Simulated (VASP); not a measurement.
These are PBE GGA, VASP's PBE PAW potentials (set 64) (plane waves; VASP) values and carry that method's errors.

The input files of a VASP run:

### POSCAR
```
TiN
1
   -0.0000000000     2.1243941033     2.1243941033
    2.1243941033    -0.0000000000     2.1243941033
    2.1243941033     2.1243941033    -0.0000000000
Ti N
1 1
Direct
  0.0000000000   0.0000000000   0.0000000000
  0.5000000000   0.5000000000   0.5000000000
```

**KPOINTS**
```
Automatic mesh
0
Gamma
  14 14 14
0 0 0
```

### INCAR
```
ALGO  =  Normal
EDIFF  =  1E-7
ENCUT  =  600
GGA  =  PE
ISIF  =  2
ISMEAR  =  1
LASPH  =  .True.
LCHARG  =  .False.
LMAXMIX  =  4
LREAL  =  .False.
LWAVE  =  .False.
NELM  =  100
PREC  =  Accurate
SIGMA  =  0.1
SYSTEM  =  TiN
```

POTCAR, in this order: Ti_sv N (PBE.64 set). Program: vasp_std.

Output

### OUTCAR
```
 ion  position               nearest neighbor table
   1  0.000  0.000  0.000-   2 2.12   2 2.12   2 2.12   2 2.12   2 2.12   2 2.12
   2  0.500  0.500  0.500-   1 2.12   1 2.12   1 2.12   1 2.12   1 2.12   1 2.12
  LATTYP: Found a face centered cubic cell.
 ALAT       =     4.2487882066
 Subroutine PRICEL returns:
 Original cell was already a primitive cell.
 Subroutine GETGRP returns: Found 48 space group operations
The static configuration has the point symmetry O_h .
The dynamic configuration has the point symmetry O_h .
 Subroutine INISYM returns: Found 48 space group operations
 Subroutine IBZKPT returns following result:
 Found    104 irreducible k-points:

 Following reciprocal coordinates:
            Coordinates               Weight
  0.000000  0.000000  0.000000      1.000000
  0.071429  0.000000  0.000000      8.000000
  0.142857  0.000000  0.000000      8.000000
  0.214286  0.000000  0.000000      8.000000
  0.285714  0.000000  0.000000      8.000000
  0.357143  0.000000  0.000000      8.000000
  0.428571  0.000000  0.000000      8.000000
  0.500000  0.000000  0.000000      4.000000
  0.071429  0.071429  0.000000      6.000000
  0.142857  0.071429  0.000000     24.000000
  0.214286  0.071429  0.000000     24.000000
  0.285714  0.071429  0.000000     24.000000
  0.357143  0.071429  0.000000     24.000000
  0.428571  0.071429  0.000000     24.000000
  0.500000  0.071429  0.000000     24.000000
 -0.428571  0.071429  0.000000     24.000000
 -0.357143  0.071429  0.000000     24.000000
 -0.285714  0.071429  0.000000     24.000000
 -0.214286  0.071429  0.000000     24.000000
 -0.142857  0.071429  0.000000     24.000000
 -0.071429  0.071429  0.000000     12.000000
  0.142857  0.142857  0.000000      6.000000
  0.214286  0.142857  0.000000     24.000000
  0.285714  0.142857  0.000000     24.000000
  0.357143  0.142857  0.000000     24.000000
  0.428571  0.142857  0.000000     24.000000
  0.500000  0.142857  0.000000     24.000000
 -0.428571  0.142857  0.000000     24.000000
 -0.357143  0.142857  0.000000     24.000000
 -0.285714  0.142857  0.000000     24.000000
 -0.214286  0.142857  0.000000     24.000000
 -0.142857  0.142857  0.000000     12.000000
  0.214286  0.214286  0.000000      6.000000
  0.285714  0.214286  0.000000     24.000000
  0.357143  0.214286  0.000000     24.000000
  0.428571  0.214286  0.000000     24.000000
  0.500000  0.214286  0.000000     24.000000
 -0.428571  0.214286  0.000000     24.000000
 -0.357143  0.214286  0.000000     24.000000
 -0.285714  0.214286  0.000000     24.000000
   k-points           NKPTS =    104   k-points in BZ     NKDIM =    104   number of bands    NBANDS=     12
   number of dos      NEDOS =    301   number of ions     NIONS =      2
   total plane-waves  NPLWV =  13824
   dimension x,y,z NGX =    24 NGY =   24 NGZ =   24
   dimension x,y,z NGXF=    48 NGYF=   48 NGZF=   48
   ions per type =               1   1
   PREC   = accura    normal or accurate (medium, high low for compatibility)
   ISTART =      0    job   : 0-new  1-cont  2-samecut
   ICHARG =      2    charge: 1-file 2-atom 10-const
   ISPIN  =      1    spin polarized calculation?
   LNONCOLLINEAR =      F non collinear calculations
   LSORBIT =      F    spin-orbit coupling
   INIWAV =      1    electr: 0-lowe 1-rand  2-diag
   ENCUT  =  600.0 eV  44.10 Ry    6.64 a.u.   6.00  6.00  6.00*2*pi/ulx,y,z
   NELM   =    100;   NELMIN=  2; NELMDL= -5     # of ELM steps
   EDIFF  = 0.1E-06   stopping-criterion for ELM
   LREAL  =      F    real-space projection
   NLSPLINE    = F    spline interpolate recip. space projectors
   LMAXMIX     =    4 max onsite mixed and CHGCAR
...
```

### OSZICAR
```
       N       E                     dE             d eps       ncg     rms          rms(c)
DAV:   1     0.149849715969E+03    0.14985E+03   -0.97764E+03  2496   0.185E+03
DAV:   2    -0.106094762239E+02   -0.16046E+03   -0.15468E+03  2612   0.442E+02
DAV:   3    -0.241104136827E+02   -0.13501E+02   -0.13042E+02  3136   0.123E+02
DAV:   4    -0.247988302234E+02   -0.68842E+00   -0.66793E+00  3496   0.260E+01
DAV:   5    -0.248159909121E+02   -0.17161E-01   -0.17155E-01  3200   0.369E+00    0.183E+01
DAV:   6    -0.199480273839E+02    0.48680E+01   -0.31880E+01  3072   0.720E+01    0.657E+00
DAV:   7    -0.196708175838E+02    0.27721E+00   -0.35731E+00  3000   0.245E+01    0.489E+00
DAV:   8    -0.197021529178E+02   -0.31335E-01   -0.91002E-01  2732   0.139E+01    0.280E+00
DAV:   9    -0.196428025909E+02    0.59350E-01   -0.15020E-01  2748   0.608E+00    0.120E+00
DAV:  10    -0.196370121395E+02    0.57905E-02   -0.77814E-02  2756   0.422E+00    0.500E-01
DAV:  11    -0.196357197303E+02    0.12924E-02   -0.61584E-03  2856   0.117E+00    0.151E-01
DAV:  12    -0.196355801927E+02    0.13954E-03   -0.96713E-04  3408   0.479E-01    0.347E-02
DAV:  13    -0.196355808237E+02   -0.63103E-06   -0.75813E-05  3140   0.117E-01    0.140E-02
DAV:  14    -0.196355807509E+02    0.72758E-07   -0.75179E-06  2764   0.358E-02    0.286E-03
DAV:  15    -0.196355807990E+02   -0.48109E-07   -0.43081E-07  2880   0.815E-03
   1 F= -.19635581E+02 E0= -.19635459E+02  d E =-.366082E-03
```

**OUTCAR**
```
------------------------ aborting loop because EDIFF is reached ----------------------------------------
  FORCE on cell =-STRESS in cart. coord.  units (eV):
  Direction    XX          YY          ZZ          XY          YZ          ZX
  --------------------------------------------------------------------------------------
  Total       -0.0033775     -0.0033775     -0.0033775     -0.0000000     -0.0000000      0.0000000
  in kB       -0.2822099     -0.2822099     -0.2822099     -0.0000000     -0.0000000      0.0000000
  external PRESSURE =      -0.2822099 kB  Pullay stress =       0.0000000 kB
  volume of cell :       19.17
      direct lattice vectors                 reciprocal lattice vectors
     0.000000000  2.124394103  2.124394103    -0.235361226  0.235361226  0.235361226
     2.124394103  0.000000000  2.124394103     0.235361226 -0.235361226  0.235361226
     2.124394103  2.124394103  0.000000000     0.235361226  0.235361226 -0.235361226
 POSITION                                       TOTAL-FORCE (eV/Angst)
 -----------------------------------------------------------------------------------
      0.00000      0.00000      0.00000         0.000000      0.000000      0.000000
      2.12439      2.12439      2.12439         0.000000      0.000000      0.000000
 -----------------------------------------------------------------------------------
    total drift:                                0.000000     -0.000000     -0.000000
  FREE ENERGIE OF THE ION-ELECTRON SYSTEM (eV)
  ---------------------------------------------------
  free  energy   TOTEN  =       -19.6355807990 eV

  energy  without entropy=      -19.6352147166  energy(sigma->0) =      -19.63545877
```
(Selected blocks of OUTCAR.)

The compound is TiN in the rock salt structure. It was relaxed first. The electron count is odd and the run is not spin-polarised, which forces a metal.
